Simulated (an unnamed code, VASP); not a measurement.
# InP: VASP beside the unnamed code

One calculation is typed for both programs; each brings its own data sets. How far apart do they land? The cell is taken from a series of runs on this material, whose earlier steps may have relaxed, scaled, displaced or heated it; both programs get it as it stands.

Main program and level: unnamed code; plane waves, with VASP 6.6.1 beside it; PBE.

## Step 1: The structure

The cell holds 2 atoms: 1 In and 1 P. Its edges and angles: a = 4.434 Å, b = 4.434 Å, c = 24.800 Å, α = 90.0°, β = 90.0°, γ = 120.0°. Vacuum lies along c.

As a file:

```
In P
1.0
     4.43360    0.00000    0.00000
    -2.21680    3.83961    0.00000
     0.00000    0.00000   24.80000
In P
1 1
Direct
  0.33333 0.66667 0.40973
  0.66667 0.33333 0.39672
```

## Step 2: VASP: zone-centre phonons, PBE

Second derivatives magnify differences that forces hide, and they need a tight electronic threshold.

Lines of VASP's logs that name or quote its potential files are left out.

Input file INCAR:

```
SYSTEM = InP
PREC = Accurate
ENCUT = 500
EDIFF = 1E-08
NELM = 120
ISMEAR = 0
SIGMA = 0.02
LREAL = .FALSE.
ALGO = Normal
GGA = PE
NBANDS = 15
LORBIT = 11
LWAVE = .FALSE.
LCHARG = .FALSE.
ISIF = 2
IBRION = 8
LASPH = .TRUE.
GGA_COMPAT = .FALSE.
NELMDL = -8
KPAR = 2
```

Input file POSCAR:

```
InP
1.0
    4.4336042887      0.0000000000      0.0000000000
   -2.2168021444      3.8396139443      0.0000000000
    0.0000000000      0.0000000000     24.8000000000
In P
1 1
Direct
    0.3333333333      0.6666666667      0.4097274090
    0.6666666666      0.3333333334      0.3967242039
```

Input file KPOINTS:

```
Automatic mesh
0
Gamma
9 9 1
0 0 0
```

PAW data sets: In_d and P (PBE family, release 64).

On the command line:

```console
$ mpirun -np 2 vasp_std
```

Numbers of over 12 decimals in the logs are rounded to 6 here.

What it wrote:

```text
[banner, memory and clock lines left out]
running    2 mpi-ranks, on    1 nodes
 distrk:  each k-point on    1 cores,    2 groups
 distr:  one band on    1 cores,    1 groups

 POSCAR found type information on POSCAR InP
 POSCAR found :  2 types and       2 ions
 LDA part: xc-table for (Slater+PW92), standard interpolation
 POSCAR, INCAR and KPOINTS ok, starting setup
 FFT: planning ... GRIDC
 FFT: planning ... GRID_SOFT
 FFT: planning ... GRID
 WAVECAR not read
 entering main loop
       N       E                     dE             d eps       ncg     rms          rms(c)
DAV:   1     0.100579970933E+03    0.10058E+03   -0.61749E+03   416   0.777E+02
DAV:   2     0.276995289208E+01   -0.97810E+02   -0.94469E+02   451   0.206E+02
DAV:   3    -0.771549113615E+01   -0.10485E+02   -0.10403E+02   475   0.731E+01
DAV:   4    -0.800760786028E+01   -0.29212E+00   -0.29190E+00   472   0.159E+01
DAV:   5    -0.801880558866E+01   -0.11198E-01   -0.11178E-01   561   0.246E+00
DAV:   6    -0.801925652503E+01   -0.45094E-03   -0.45092E-03   573   0.354E-01
DAV:   7    -0.801925962096E+01   -0.30959E-05   -0.30959E-05   573   0.310E-02
DAV:   8    -0.801925968699E+01   -0.66036E-07   -0.66072E-07   552   0.470E-03    0.465E+00
DAV:   9    -0.742312295692E+01    0.59614E+00   -0.13971E+00   542   0.137E+01    0.288E+00
DAV:  10    -0.740392488772E+01    0.19198E-01   -0.25127E-01   465   0.283E+00    0.990E-01
DAV:  11    -0.740093228254E+01    0.29926E-02   -0.17419E-02   507   0.147E+00    0.424E-01
DAV:  12    -0.739991217076E+01    0.10201E-02   -0.54120E-03   493   0.597E-01    0.196E-01
DAV:  13    -0.739996504321E+01   -0.52872E-04   -0.54776E-04   527   0.224E-01    0.126E-01
DAV:  14    -0.739980011086E+01    0.16493E-03   -0.37939E-04   486   0.896E-02    0.261E-02
[...]
DAV:  23    -0.740045135393E+01   -0.67063E-05   -0.22694E-07   428   0.126E-03    0.975E-04
DAV:  24    -0.740045386003E+01   -0.25061E-05   -0.85988E-08   375   0.906E-04    0.304E-04
DAV:  25    -0.740045462042E+01   -0.76039E-06   -0.20204E-08   372   0.546E-04    0.393E-04
DAV:  26    -0.740045478959E+01   -0.16917E-06   -0.17662E-09   348   0.230E-04    0.166E-04
DAV:  27    -0.740045493329E+01   -0.14370E-06   -0.34093E-09   330   0.231E-04    0.640E-05
DAV:  28    -0.740045496425E+01   -0.30966E-07   -0.17714E-10   369   0.850E-05    0.187E-05
DAV:  29    -0.740045498492E+01   -0.20667E-07   -0.18620E-10   320   0.648E-05    0.267E-05
DAV:  30    -0.740045498888E+01   -0.39588E-08    0.16647E-10   369   0.307E-05
   1 F= -.74004550E+01 E0= -.74003157E+01  d E =-.278615E-03
 Linear response reoptimize wavefunctions to high precision
DAV:   1    -0.740045499264E+01   -0.37594E-08    0.10101E-10   320   0.297E-05
DAV:   2    -0.740045499268E+01   -0.40018E-10    0.19902E-10   369   0.116E-05
 Linear response DOF=           4
 Linear response progress:
  Degree of freedom:   1/  4
       N       E                     dE             d eps       ncg     rms          rms(c)
RMM:   1    -0.234083091188E+00   -0.23408E+00   -0.15452E-01  1668   0.455E+00
RMM:   2    -0.235994251292E+00   -0.19112E-02   -0.11514E-02  2096   0.982E-01    0.102E-01
RMM:   3    -0.235872289891E+00    0.12196E-03   -0.14471E-03  2364   0.309E-01    0.558E-02
RMM:   4    -0.235643056450E+00    0.22923E-03   -0.17854E-04  2394   0.107E-01    0.313E-02
RMM:   5    -0.235552532406E+00    0.90524E-04   -0.22640E-05  2351   0.421E-02    0.631E-03
RMM:   6    -0.235547171747E+00    0.53607E-05   -0.30269E-05  2537   0.160E-02    0.211E-03
RMM:   7    -0.235553968389E+00   -0.67966E-05   -0.76993E-06  2502   0.535E-03    0.788E-04
RMM:   8    -0.235553040492E+00    0.92790E-06   -0.65378E-06  2647   0.237E-03    0.568E-04
RMM:   9    -0.235551679319E+00    0.13612E-05   -0.13545E-06  2471   0.107E-03    0.239E-04
RMM:  10    -0.235553737441E+00   -0.20581E-05   -0.82923E-07  2677   0.559E-04    0.103E-04
RMM:  11    -0.235553775693E+00   -0.38252E-07   -0.11977E-06  2723   0.307E-04    0.801E-05
RMM:  12    -0.235553730875E+00    0.44818E-07   -0.61601E-07  2601   0.178E-04    0.421E-05
RMM:  13    -0.235553701162E+00    0.29713E-07   -0.14076E-07  2523   0.117E-04    0.703E-06
RMM:  14    -0.235553701975E+00   -0.81339E-09   -0.82565E-08  2553   0.855E-05    0.300E-06
 first order change of Fermi-energy  -0.17091E-03
 force on displaced ion       1 direction 1 :  -6.964   0.000  -0.000
 Linear response progress:
  Degree of freedom:   2/  4
       N       E                     dE             d eps       ncg     rms          rms(c)
RMM:   1    -0.244313035176E+00   -0.24431E+00   -0.70457E-02   470   0.547E+00
RMM:   2    -0.248601512886E+00   -0.42885E-02   -0.14583E-02   595   0.918E-01    0.863E-02
RMM:   3    -0.248509121505E+00    0.92391E-04   -0.11754E-03   653   0.273E-01    0.328E-02
RMM:   4    -0.248362914416E+00    0.14621E-03   -0.11522E-04   723   0.919E-02    0.233E-02
RMM:   5    -0.248283594795E+00    0.79320E-04   -0.16440E-05   701   0.329E-02    0.509E-03
RMM:   6    -0.248264281870E+00    0.19313E-04   -0.26635E-06   747   0.131E-02    0.214E-03
RMM:   7    -0.248273274898E+00   -0.89930E-05   -0.84519E-07   681   0.587E-03    0.657E-04
RMM:   8    -0.248277022257E+00   -0.37474E-05   -0.25138E-07   730   0.283E-03    0.556E-04
RMM:   9    -0.248285079027E+00   -0.80568E-05   -0.26824E-07   682   0.196E-03    0.296E-04
RMM:  10    -0.248287958616E+00   -0.28796E-05   -0.15341E-07   667   0.117E-03    0.193E-04
RMM:  11    -0.248288648147E+00   -0.68953E-06   -0.15675E-07   728   0.898E-04    0.105E-04
RMM:  12    -0.248288691652E+00   -0.43505E-07   -0.43947E-08   695   0.534E-04    0.893E-05
RMM:  13    -0.248288384948E+00    0.30670E-06   -0.41972E-08   734   0.389E-04    0.873E-05
RMM:  14    -0.248288409240E+00   -0.24292E-07   -0.91222E-09   718   0.173E-04    0.102E-04
 first order change of Fermi-energy  -0.17798E+00
 force on displaced ion       1 direction 3 :   0.000   0.000  -0.764
 Linear response progress:
  Degree of freedom:   3/  4
       N       E                     dE             d eps       ncg     rms          rms(c)
RMM:   1    -0.502391640703E-01   -0.50239E-01    0.39337E-02  2607   0.174E+00
RMM:   2    -0.474859855336E-01    0.27532E-02    0.18762E-03  2208   0.644E-01    0.145E-01
RMM:   3    -0.484233873980E-01   -0.93740E-03   -0.16078E-03  2223   0.244E-01    0.614E-02
RMM:   4    -0.486801274771E-01   -0.25674E-03   -0.20794E-04  2214   0.100E-01    0.196E-02
RMM:   5    -0.487172766383E-01   -0.37149E-04   -0.15180E-05  2459   0.323E-02    0.116E-02
RMM:   6    -0.487161862883E-01    0.10904E-05   -0.86384E-06  2267   0.151E-02    0.370E-03
RMM:   7    -0.487260169399E-01   -0.98307E-05    0.11978E-06  2360   0.686E-03    0.156E-03
RMM:   8    -0.487361492605E-01   -0.10132E-04   -0.87983E-07  2461   0.326E-03    0.902E-04
RMM:   9    -0.487368764379E-01   -0.72718E-06    0.19588E-07  2409   0.159E-03    0.393E-04
RMM:  10    -0.487363309526E-01    0.54549E-06    0.55028E-07  2722   0.608E-04    0.231E-04
RMM:  11    -0.487364813717E-01   -0.15042E-06   -0.42870E-07  2529   0.253E-04    0.119E-04
RMM:  12    -0.487364660618E-01    0.15310E-07    0.23586E-07  2594   0.119E-04    0.117E-04
RMM:  13    -0.487364348105E-01    0.31251E-07    0.84333E-08  2470   0.669E-05    0.207E-05
RMM:  14    -0.487364158630E-01    0.18947E-07    0.17452E-07  2682   0.397E-05    0.310E-05
[...]
RMM:  19    -0.487364029960E-01    0.16685E-09    0.22085E-07  2263   0.237E-05    0.114E-06
RMM:  20    -0.487364032014E-01   -0.20542E-09    0.21984E-07  2269   0.235E-05    0.895E-07
RMM:  21    -0.487364031352E-01    0.66204E-10    0.22089E-07  2291   0.233E-05    0.738E-07
RMM:  22    -0.487364029834E-01    0.15183E-09    0.22198E-07  2299   0.233E-05    0.600E-07
RMM:  23    -0.487364029503E-01    0.33046E-10    0.22399E-07  2315   0.232E-05    0.579E-07
RMM:  24    -0.487364029680E-01   -0.17675E-10    0.22331E-07  2355   0.231E-05    0.207E-07
RMM:  25    -0.487364029381E-01    0.29860E-10    0.22480E-07  2377   0.231E-05    0.107E-07
RMM:  26    -0.487364030242E-01   -0.86105E-10    0.22111E-07  2413   0.231E-05    0.766E-08
 first order change of Fermi-energy   0.24007E-03
 force on displaced ion       2 direction 1 :  -6.950   0.001   0.000
 Linear response progress:
  Degree of freedom:   4/  4
       N       E                     dE             d eps       ncg     rms          rms(c)
RMM:   1    -0.614617184946E-01   -0.61462E-01    0.46970E-02   750   0.120E+00
RMM:   2    -0.617897455047E-01   -0.32803E-03   -0.75646E-04   692   0.331E-01    0.572E-02
RMM:   3    -0.619724206172E-01   -0.18268E-03   -0.51984E-04   678   0.120E-01    0.322E-02
RMM:   4    -0.620250813238E-01   -0.52661E-04   -0.27198E-05   723   0.387E-02    0.230E-02
RMM:   5    -0.620677296440E-01   -0.42648E-04   -0.18108E-05   697   0.228E-02    0.668E-03
RMM:   6    -0.620640956484E-01    0.36340E-05   -0.17336E-06   712   0.942E-03    0.275E-03
RMM:   7    -0.620586574288E-01    0.54382E-05   -0.39312E-07   721   0.417E-03    0.144E-03
RMM:   8    -0.620566323022E-01    0.20251E-05   -0.16232E-06   667   0.231E-03    0.504E-04
RMM:   9    -0.620537063047E-01    0.29260E-05   -0.49007E-08   694   0.162E-03    0.509E-04
RMM:  10    -0.620521428218E-01    0.15635E-05   -0.36513E-07   652   0.101E-03    0.217E-04
RMM:  11    -0.620515446314E-01    0.59819E-06    0.17304E-08   665   0.787E-04    0.180E-04
RMM:  12    -0.620518220993E-01   -0.27747E-06    0.37815E-09   677   0.478E-04    0.718E-05
RMM:  13    -0.620516016054E-01    0.22049E-06   -0.43479E-07   747   0.263E-04    0.590E-05
RMM:  14    -0.620515135433E-01    0.88062E-07    0.18093E-07   670   0.271E-04    0.385E-05
RMM:  15    -0.620516599055E-01   -0.14636E-06   -0.16799E-07   669   0.141E-04    0.215E-05
RMM:  16    -0.620517317858E-01   -0.71880E-07   -0.55193E-08   740   0.103E-04    0.176E-05
RMM:  17    -0.620517391376E-01   -0.73517E-08    0.16490E-09   749   0.836E-05    0.138E-05
 first order change of Fermi-energy   0.17603E+00
 force on displaced ion       2 direction 3 :   0.000   0.000  -0.750
 Linear response finished
```

From OUTCAR (step 2):

```text
ion  position               nearest neighbor table
   1  0.333  0.667  0.410-   2 2.58   2 2.58   2 2.58
   2  0.667  0.333  0.397-   1 2.58   1 2.58   1 2.58

  LATTYP: Found a hexagonal cell.
 ALAT       =     4.4336042887
 C/A-ratio  =     5.5936430915

 Subroutine GETGRP returns: Found  6 space group operations
 (whereof  6 operations were pure point group operations)

The static configuration has the point symmetry C_3v.

 Found     12 irreducible k-points:

   k-points           NKPTS =     12   k-points in BZ     NKDIM =     12   number of bands    NBANDS=     15

   dimension x,y,z NGX =    32 NGY =   32 NGZ =  192
   dimension x,y,z NGXF=    64 NGYF=   64 NGZF=  384

   ENCUT  =  500.0 eV  36.75 Ry    6.06 a.u.   8.08  8.08 45.22*2*pi/ulx,y,z

   NELECT =      18.0000    total number of electrons

 k-points in reciprocal lattice and weights: Automatic mesh
   0.00000000  0.00000000  0.00000000       0.012
   0.11111111  0.00000000  0.00000000       0.074
   0.22222222 -0.00000000  0.00000000       0.074
   0.33333333  0.00000000  0.00000000       0.074
   0.44444444 -0.00000000  0.00000000       0.074
   0.11111111  0.11111111  0.00000000       0.074
   0.22222222  0.11111111  0.00000000       0.148
   0.33333333  0.11111111  0.00000000       0.148
   0.44444444  0.11111111  0.00000000       0.074
   0.22222222  0.22222222  0.00000000       0.074
   0.33333333  0.22222222  0.00000000       0.148
   0.33333333  0.33333333  0.00000000       0.025

 average (electrostatic) potential at core
       1-104.8518       2 -91.6445

  Total       -2.6428737     -2.6428737     -0.0127702      0.0000000      0.0000000      0.0000000
  in kB      -10.0297665    -10.0297665     -0.0484634      0.0000000      0.0000000      0.0000000
  external PRESSURE =      -6.7026654 kB  Pullay stress =       0.0000000 kB

  energy-cutoff  :      500.00
  volume of cell :      422.18
      direct lattice vectors                 reciprocal lattice vectors
     4.433604289  0.000000000  0.000000000     0.225550125  0.130221425  0.000000000
    -2.216802144  3.839613944  0.000000000     0.000000000  0.260442850  0.000000000
     0.000000000  0.000000000 24.800000000     0.000000000  0.000000000  0.040322581

 POSITION                                       TOTAL-FORCE (eV/Angst)
 -----------------------------------------------------------------------------------
     -0.00000      2.55974     10.16124         0.000000     -0.000000      0.006148
      2.21680      1.27987      9.83876        -0.000000      0.000000     -0.006148
 -----------------------------------------------------------------------------------
    total drift:                                0.000001     -0.000000      0.000538

 Eigenvectors and eigenvalues of the dynamical matrix
 ----------------------------------------------------

   1 f  =    8.346486 THz    52.442515 2PiTHz  278.408791 cm-1    34.518275 meV
             X         Y         Z           dx          dy          dz
     -0.000000  2.559743 10.161240     0.417919   -0.195236    0.000000
      2.216802  1.279871  9.838760    -0.803865    0.375536    0.000000

   2 f  =    8.346486 THz    52.442515 2PiTHz  278.408791 cm-1    34.518275 meV
             X         Y         Z           dx          dy          dz
     -0.000000  2.559743 10.161240    -0.195236   -0.417919   -0.000000
      2.216802  1.279871  9.838760     0.375536    0.803865    0.000000

   3 f  =    2.746540 THz    17.257018 2PiTHz   91.614704 cm-1    11.358771 meV
             X         Y         Z           dx          dy          dz
     -0.000000  2.559743 10.161240    -0.000000    0.000000   -0.464319
      2.216802  1.279871  9.838760    -0.000000    0.000000    0.885668

   4 f/i=    0.003298 THz     0.020722 2PiTHz    0.110008 cm-1     0.013639 meV
             X         Y         Z           dx          dy          dz
     -0.000000  2.559743 10.161240    -0.871090    0.168608    0.000000
      2.216802  1.279871  9.838760    -0.452869    0.087657    0.000000

   5 f/i=    0.003298 THz     0.020722 2PiTHz    0.110008 cm-1     0.013639 meV
             X         Y         Z           dx          dy          dz
     -0.000000  2.559743 10.161240     0.168608    0.871090   -0.000000
      2.216802  1.279871  9.838760     0.087657    0.452869    0.000000

   6 f/i=    0.010521 THz     0.066105 2PiTHz    0.350940 cm-1     0.043511 meV
             X         Y         Z           dx          dy          dz
     -0.000000  2.559743 10.161240     0.000000    0.000000    0.885668
      2.216802  1.279871  9.838760     0.000000    0.000000    0.464319

 ELASTIC MODULI CONTR FROM IONIC RELAXATION (kBar)
 Direction    XX          YY          ZZ          XY          YZ          ZX
 --------------------------------------------------------------------------------
 XX         -13.3970     11.1874     -0.6598      0.0000     -4.4103      0.0000
 YY          11.1874    -13.3970     -0.6598      0.0000      4.4103     -0.0000
 ZZ          -0.6598     -0.6598     -0.3941      0.0000     -0.0000      0.0000
 XY           0.0000      0.0000      0.0000    -12.2922     -0.0000     -6.2817
 YZ          -4.4103      4.4103     -0.0000     -0.0000     -1.5824      0.0000
 ZX           0.0000     -0.0000      0.0000     -6.2817      0.0000     -3.2102
 --------------------------------------------------------------------------------
```

[end of part 1 of 2]

[Lines on the potential files, build, host, timing and source positions are cut from VASP's logs without a mark.]

[Logs are printed without paths, hosts, clocks, repeated set-up lines and the standing remarks that a program may print on its own settings, such as how far it seeks lower states.]

[Hosts, paths, dates, database ids (printed as entryN), source tags and the programs' standing remarks are cut or masked in the printed files.]

[VASP runs that did not converge can be left out without a line of their own.]
